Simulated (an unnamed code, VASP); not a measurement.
# Cross-check of InGa2Sb2As between VASP and the unnamed code

Wanted: the spread between two codes on one cell, functional and k mesh. The cell is taken from a series of runs on this material, whose earlier steps may have relaxed, scaled, displaced or heated it; both programs get it as it stands.

Program: the unnamed code. Level of theory: plane waves, with VASP 6.6.1 beside it; LDA. Results are calculated unless marked as measured.

## Step 1: The starting structure

The cell holds 12 atoms: 2 In, 2 As, 4 Ga and 4 Sb. Its edges and angles: a = 4.283 Å, b = 4.268 Å, c = 18.101 Å, α = 90.0°, β = 90.0°, γ = 90.0°. It derives from InAs. The structure's axis is c.

## Step 2: unnamed code: single point, LDA

The unnamed code runs on its PAW soft_1 files.

A single point takes one fixed geometry, so differences don't come from the geometry; what else differs is listed under the comparison.

File input.yaml:

```yaml
crystal:
  lattice:
    - [4.2834150196, 0.0, 0.0]
    - [0.0, 4.2681285361, 0.0]
    - [0.0, 0.0, 18.1007615416]
  atoms:
    - { symbol: In, position: [0.0, 0.0, 0.0475887785] }
    - { symbol: As, position: [0.5, 0.0, 0.1300715094] }
    - { symbol: In, position: [0.5, 0.5, 0.2134118397] }
    - { symbol: As, position: [0.0, 0.5, 0.2966593053] }
    - { symbol: Ga, position: [0.0, 0.0, 0.3684557018] }
    - { symbol: Sb, position: [0.5, 0.0, 0.4515433353] }
    - { symbol: Ga, position: [0.5, 0.5, 0.5350221727] }
    - { symbol: Sb, position: [0.0, 0.5, 0.6182564327] }
    - { symbol: Ga, position: [0.0, 0.0, 0.7019893134] }
    - { symbol: Sb, position: [0.5, 0.0, 0.785117112] }
    - { symbol: Ga, position: [0.5, 0.5, 0.8690655125] }
    - { symbol: Sb, position: [0.0, 0.5, 0.9514765528] }
kpoints:
  mp_grid: { grid: [6, 6, 2] }
  band_path:
    path:
      - [[0.0, 0.0, 0.0], [0.5, 0.0, 0.0], [0.5, 0.5, 0.0], [0.0, 0.5, 0.0], [0.0, 0.0, 0.0], [0.0, 0.0, 0.5], [0.5, 0.0, 0.5], [0.5, 0.5, 0.5], [0.0, 0.5, 0.5], [0.0, 0.0, 0.5]]
      - [[0.5, 0.0, 0.0], [0.5, 0.0, 0.5]]
      - [[0.0, 0.5, 0.0], [0.0, 0.5, 0.5]]
      - [[0.5, 0.5, 0.0], [0.5, 0.5, 0.5]]
    npoints: 10
hamiltonian:
  xc: lda
  pseudopotentials: { kind: paw, paw: { folder: soft_1 }, xc_functional: pbe }
scf:
  occupations: { method: fermi_dirac, width: 0.02 }
  n_extra_bands: 8
output:
  eigenvalues: true
  forces: true
  stress: true
  write_density: true
  write_potential: true
  elf: true
  volumetric_format: npy
```

Launch:

```sh
> dft run input.yaml --threads 3 --pin off --max-ram 92160MiB --backend cuda --events-out ev --progress --plain --runs-dir out --devices 1 --max-vram 13GiB
```

Numbers of over 12 decimals in the logs are rounded to 6 here.

Output:

```text
scf.n_extra_bands = 8 over 84 filled bands (N_el = 168.0): the run solves 92 bands
GPUs: using 1 of 1 available (devices: 1).
Engine: dft, x86_64-unknown-linux-gnu
Pseudopotentials: kind: paw
Pseudopotential: In, paw, valence charge 13, recommended cutoff 420 eV (normal), soft_1/In.paw
Pseudopotential: As, paw, valence charge 15, recommended cutoff 420 eV (normal), soft_1/As.paw
Pseudopotential: Ga, paw, valence charge 13, recommended cutoff 420 eV (normal), soft_1/Ga.paw
Pseudopotential: Sb, paw, valence charge 15, recommended cutoff 420 eV (normal), soft_1/Sb.paw
Functional definition: SPW92
  exchange = slater_x
  correlation = pw_c
device memory: the entry about to start is reckoned to put 6.5 GiB on a device that reports 48.9 GiB free (of which the cap on the GPU budget leaves the run 13.0 GiB)
GPU FFT provider: cuFFT
GPU libraries: cuBLAS 13.8.2, cuFFT 12.4.0, cuSOLVER 12.3.4
Crystal: 12 atoms, lattice volume = 330.921 Å³
Basis set: ecut = 420 eV, 6433 PW (Γ)
Bands: 92, of which v1, the nominal top of the filled ones, is band 84 counted from 1 (83 counted from 0)
Symmetry: 4 space group operations
Space group: Pmm2 (ITA 25), of the structure as read, at distance tolerance 6.9e-5 Å
k-points: 32 of 72
Non-local potential: In, projectors of the file, l = 0: 2, l = 1: 2, l = 2: 2, l = 3: 1
Non-local potential: As, projectors of the file, l = 0: 2, l = 1: 2, l = 2: 3, l = 3: 1
Non-local potential: Ga, projectors of the file, l = 0: 2, l = 1: 2, l = 2: 3, l = 3: 1
Non-local potential: Sb, projectors of the file, l = 0: 2, l = 1: 2, l = 2: 2, l = 3: 1
PAW form: soft (Blöchl's): semilocal exchange-correlation on the pseudo side does not see the compensation charge
PAW frozen core: In, regenerated for the run's functional, and the local potential with it (the file was generated under x = pbe(κ = 0.804, μ = 0.219515), c = pbe(β = 0.066725))
PAW frozen core: As, regenerated for the run's functional, and the local potential with it (the file was generated under x = pbe(κ = 0.804, μ = 0.219515), c = pbe(β = 0.066725))
PAW frozen core: Ga, regenerated for the run's functional, and the local potential with it (the file was generated under x = pbe(κ = 0.804, μ = 0.219515), c = pbe(β = 0.066725))
PAW frozen core: Sb, regenerated for the run's functional, and the local potential with it (the file was generated under x = pbe(κ = 0.804, μ = 0.219515), c = pbe(β = 0.066725))
PAW one-centre angular grid: In, 590 points (default); XC on 64 Gauss nodes
PAW one-centre angular grid: As, 590 points (default); XC on 64 Gauss nodes
PAW one-centre angular grid: Ga, 590 points (default); XC on 64 Gauss nodes
PAW one-centre angular grid: Sb, 590 points (default); XC on 64 Gauss nodes
Initial density: superposition of atomic densities (chi_scale 0.1, normalization cell, long waves kept (reshape's long-wave potential 0.56 eV rms))
Initial wavefunctions: pseudopotential atomic-orbital guess
GPU buffer pool allocated for 112500 grid points (all kernels)
GPU transforms: local potential and band sums: pruned to the plane-wave sphere, on 30×30×125
Functional: x = slater, c = lda
SCF iter   1: F=—  HF=-60636.127610 eV  |F-HF|=—  |Δ(HF+E_count)|=         —  Δρ=3.09e-2  dr2=6.86e0  ethr=3.10e-3  ⟨swp⟩=6.3  Hψ=12864  notcnv=0
preconditioner: auto → Resta (q_TF=auto, 2.437 Å⁻¹)  ε∞=3.8  [insulator: Δε(μ)=0.088 eV  Ē_g=12.761 eV  σ=0.020 eV  W_gap=0.78  n_scr=86 (ndim 8)  ℏωp=21.2 eV  f_vac=0.005  D(μ)=0.38/eV (n_scr^D=2)  ε∞_Penn≈3.8]
SCF iter   2: F=—  HF=-60635.281827 eV  |F-HF|=—  |Δ(HF+E_count)|=   8.46e-1  Δρ=1.81e-2  dr2=1.74e0  ethr=3.10e-3  ⟨swp⟩=2.7  Hψ=3840  notcnv=0  defer=78
SCF iter   3: F=—  HF=-60635.044428 eV  |F-HF|=—  |Δ(HF+E_count)|=   2.37e-1  Δρ=9.91e-3  dr2=5.51e-1  ethr=1.03e-3  ⟨swp⟩=2.7  Hψ=4387  notcnv=0  defer=86
SCF iter   4: F=—  HF=-60634.934724 eV  |F-HF|=—  |Δ(HF+E_count)|=   1.10e-1  Δρ=1.56e-3  dr2=1.23e-2  ethr=3.28e-4  ⟨swp⟩=2.6  Hψ=3869  notcnv=0  defer=85
SCF iter   5: F=—  HF=-60634.936994 eV  |F-HF|=—  |Δ(HF+E_count)|=   2.27e-3  Δρ=8.32e-4  dr2=2.97e-3  ethr=7.33e-6  ⟨swp⟩=2.2  Hψ=5858  notcnv=0  defer=84
SCF iter   6: F=—  HF=-60634.937550 eV  |F-HF|=—  |Δ(HF+E_count)|=   5.56e-4  Δρ=4.12e-4  dr2=1.02e-3  ethr=1.77e-6  ⟨swp⟩=2.0  Hψ=5658  notcnv=0  defer=84
SCF iter   7: F=—  HF=-60634.937339 eV  |F-HF|=—  |Δ(HF+E_count)|=   2.11e-4  Δρ=8.54e-5  dr2=6.72e-5  ethr=6.07e-7  ⟨swp⟩=2.0  Hψ=4586  notcnv=0  defer=84
SCF iter   8: F=—  HF=-60634.937690 eV  |F-HF|=—  |Δ(HF+E_count)|=   3.51e-4  Δρ=4.79e-5  dr2=2.22e-5  ethr=4.00e-8  ⟨swp⟩=2.0  Hψ=5594  notcnv=0  defer=84
SCF iter   9: F=—  HF=-60634.937692 eV  |F-HF|=—  |Δ(HF+E_count)|=   1.84e-6  Δρ=1.84e-5  dr2=9.51e-7  ethr=1.32e-8  ⟨swp⟩=2.0  Hψ=4588  notcnv=0  defer=84
SCF iter  10: F=—  HF=-60634.937693 eV  |F-HF|=—  |Δ(HF+E_count)|=   4.56e-7  Δρ=7.66e-6  dr2=2.24e-7  ethr=5.66e-10  ⟨swp⟩=2.0  Hψ=5548  notcnv=0  defer=84
SCF iter  11: F=-60634.937693 eV  HF=-60634.937693 eV  |F-HF|=3.35e-10  |Δ(HF+E_count)|=   3.17e-8  Δρ=1.99e-6  dr2=1.62e-8  ethr=5.95e-11  ⟨swp⟩=15.7  Hψ=28209  notcnv=0
SCF 1 converged in 11 iterations: F = -60634.937693 eV  dr2 = 1.62e-8
  greatest PAW one-centre occupation: 0.999 electrons in one spin orbital (limit 2), on the As atom at site 3 (counted from 0), in its partial waves of l = 2
device memory: the entry about to start is reckoned to put 6.0 GiB on a device that reports 46.5 GiB free (of which the cap on the GPU budget leaves the run 13.0 GiB)
NSCF: frozen V_eff on 124 k-points
SCF converged after 11 iterations
Free energy (F): -60634.937693 eV
Harris-Foulkes:  -60634.937693 eV  (|F-HF|=3.35e-10)
Internal energy: -60634.937220 eV  (E = F + TS)
E sigma→0 (E₀):  -60634.937457 eV
Entropy (-TS):   -0.000472 eV (-0.039 meV/atom)
Fermi energy:    7.914501 eV
--- Per-component energies (eV) ---
  E_band       = -1675.992915
  E_kinetic    = 1748.425598
  E_local      = -20446.476806  (includes V_loc(G=0)·N_el)
  E_nonlocal   = 1093.521656
  E_hartree    = 10364.303915
  E_xc         = -1070.948759
  E_vxc        = -920.066072  (∫ρ·V_xc dr)
  E_paw        = -37250.474208  (= ΣΔE_a)
  E_vpaw       = -3880.003562  (= ΣTr[D̂ρ^β])
  E_aug_tail   = -0.000240  (compensation charges beyond the density's cutoff)
  E_ewald      = -15087.157073
  E_core_change = 13.868696  (= ΣΔE_core)
  E_smearing   = -0.000472  (= −TS)
  E_closure    = 0.000000  (closes the sum)
  Σ components = -60634.937693   (vs F -60634.937693, Δ=0.00e0)
--- Forces (eV/Å), atoms counted from 1 ---
  atom   1  In    -0.00000000     0.00000000    -0.00426685
  atom   2  As     0.00000000     0.00000000     0.00578280
  atom   3  In    -0.00000000     0.00000000    -0.00364414
  atom   4  As     0.00000000     0.00000000     0.00275562
  atom   5  Ga    -0.00000000     0.00000000    -0.00321956
  atom   6  Sb     0.00000000     0.00000000     0.00676314
  atom   7  Ga    -0.00000000     0.00000000    -0.00504402
  atom   8  Sb     0.00000000     0.00000000     0.00429358
  atom   9  Ga    -0.00000000     0.00000000    -0.00542078
  atom  10  Sb     0.00000000     0.00000000     0.00400644
  atom  11  Ga    -0.00000000     0.00000000    -0.00321009
  atom  12  Sb     0.00000000     0.00000000     0.00118148
  max |Σ_I F_I| component: 2.24e-5 eV/Å
--- Stress (GPa, compression-positive) ---
        0.007258       0.000000       0.000000
        0.000000       0.006863       0.000000
        0.000000       0.000000       0.003001
  P = ⅓ Tr σ = 0.0057 GPa (0.057 kbar)
--- Band table (eV; the first three rows and the last of 32) ---
  k-point 0: bands = [... 80 lower, 7.0189, 7.6082, 7.7822, 7.8128, 7.9551, 8.7270, 8.8157, 8.9257, ... 4 higher]
  k-point 1: bands = [... 80 lower, 7.3061, 7.3108, 7.6020, 7.8064, 8.6120, 8.6820, 8.9085, 8.9977, ... 4 higher]
  k-point 2: bands = [... 80 lower, 6.9205, 6.9789, 7.1644, 7.6882, 8.9700, 9.0503, 9.3373, 9.3603, ... 4 higher]
  k-point 31: bands = [... 80 lower, 5.0487, 5.0659, 5.0831, 5.1155, 9.2468, 9.2991, 9.3873, 9.4655, ... 4 higher]
```

Elapsed: 27 s, on 1 × NVIDIA H100 80GB HBM3 (shared by up to 6 runs) with 3 threads of AMD EPYC 7R13 (Zen 3), shared host; peak memory 1.4 GiB.

In the SCF lines HF is the Harris–Foulkes energy and dr2 the Hartree energy of the density residual, in eV; the loop may stop once dr2 is under the threshold and the program's other checks hold. Hψ counts applications of the Hamiltonian.

## Step 3: VASP: single point, LDA

The same cell, functional (in two slightly different forms), mesh and smearing now go to VASP, with its own data sets.

Lines of VASP's logs that name or quote its potential files are left out.

File INCAR:

```
SYSTEM = InGa2Sb2As
PREC = Accurate
ENCUT = 500
EDIFF = 1E-06
NELM = 120
ISMEAR = -1
SIGMA = 0.02
LREAL = .FALSE.
ALGO = Normal
GGA = PW92
NBANDS = 66
LORBIT = 11
LWAVE = .FALSE.
LCHARG = .FALSE.
ISIF = 2
LASPH = .TRUE.
GGA_COMPAT = .FALSE.
KPAR = 2
```

File POSCAR:

```
InGa2Sb2As
1.0
    4.2834150196      0.0000000000      0.0000000000
    0.0000000000      4.2681285361      0.0000000000
    0.0000000000      0.0000000000     18.1007615416
In As Ga Sb
2 2 4 4
Direct
    0.0000000000      0.0000000000      0.0475887785
    0.5000000000      0.5000000000      0.2134118397
    0.5000000000      0.0000000000      0.1300715094
    0.0000000000      0.5000000000      0.2966593053
    0.0000000000      0.0000000000      0.3684557018
    0.5000000000      0.5000000000      0.5350221727
    0.0000000000      0.0000000000      0.7019893134
    0.5000000000      0.5000000000      0.8690655125
    0.5000000000      0.0000000000      0.4515433353
    0.0000000000      0.5000000000      0.6182564327
    0.5000000000      0.0000000000      0.7851171120
    0.0000000000      0.5000000000      0.9514765528
```

File KPOINTS:

```
Automatic mesh
0
Gamma
6 6 2
0 0 0
```

Potentials, in the order of the species: In_d, As, Ga_d and Sb (LDA family, release 64).

Launch:

```sh
> mpirun -np 2 vasp_std
```

Output:

```text
[banner, memory and clock lines left out]
running    2 mpi-ranks, on    1 nodes
 distrk:  each k-point on    1 cores,    2 groups
 distr:  one band on    1 cores,    1 groups

 POSCAR found type information on POSCAR InAsGaSb
 POSCAR found :  4 types and      12 ions
|                                                                             |
|               ----> ADVICE to this user running VASP <----                  |
|                                                                             |
|     You enforced a specific xc type in the INCAR file but a different       |
|     [... a line on the potential file left out ...]
|     I HOPE YOU KNOW WHAT YOU ARE DOING!                                     |
|                                                                             |

 LDA part: xc-table for (Slater(with rela. corr.)+PW92), standard interpolation
 POSCAR, INCAR and KPOINTS ok, starting setup
 FFT: planning ... GRIDC
 FFT: planning ... GRID_SOFT
 FFT: planning ... GRID
 WAVECAR not read
 entering main loop
       N       E                     dE             d eps       ncg     rms          rms(c)
DAV:   1     0.104072803655E+04    0.10407E+04   -0.44780E+04  4386   0.198E+03
DAV:   2     0.138841324251E+03   -0.90189E+03   -0.87432E+03  4456   0.560E+02
DAV:   3    -0.393362929637E+02   -0.17818E+03   -0.17061E+03  4898   0.207E+02
DAV:   4    -0.530231060433E+02   -0.13687E+02   -0.13465E+02  5122   0.552E+01
DAV:   5    -0.536640841472E+02   -0.64098E+00   -0.63827E+00  5936   0.127E+01    0.104E+01
DAV:   6    -0.527742739156E+02    0.88981E+00   -0.13954E+00  5750   0.960E+00    0.547E+00
DAV:   7    -0.525712090294E+02    0.20306E+00   -0.91928E-01  5870   0.395E+00    0.117E+00
DAV:   8    -0.525559532996E+02    0.15256E-01   -0.11288E-01  5580   0.280E+00    0.784E-01
DAV:   9    -0.525574558931E+02   -0.15026E-02   -0.18728E-02  5748   0.642E-01    0.661E-01
DAV:  10    -0.525569251142E+02    0.53078E-03   -0.26108E-03  5804   0.559E-01    0.316E-01
DAV:  11    -0.525568821739E+02    0.42940E-04   -0.13750E-03  5934   0.439E-01    0.451E-02
DAV:  12    -0.525568899658E+02   -0.77919E-05   -0.29324E-04  5342   0.984E-02    0.381E-02
DAV:  13    -0.525568812146E+02    0.87512E-05   -0.45825E-05  6054   0.326E-02    0.162E-02
DAV:  14    -0.525568802244E+02    0.99023E-06   -0.58709E-06  4744   0.300E-02
   1 F= -.52556880E+02 E0= -.52556645E+02  d E =-.470386E-03
```

(Continued in part 2 of 2.)

[Lines on the potential files, build, host, timing and source positions are cut from VASP's logs without a mark.]

[Logs are printed without paths, hosts, clocks, repeated set-up lines and the standing remarks that a program may print on its own settings, such as how far it seeks lower states.]

[Hosts, paths, dates, database ids (printed as entryN), source tags and the programs' standing remarks are cut or masked in the printed files.]

[VASP runs that did not converge can be left out without a line of their own.]
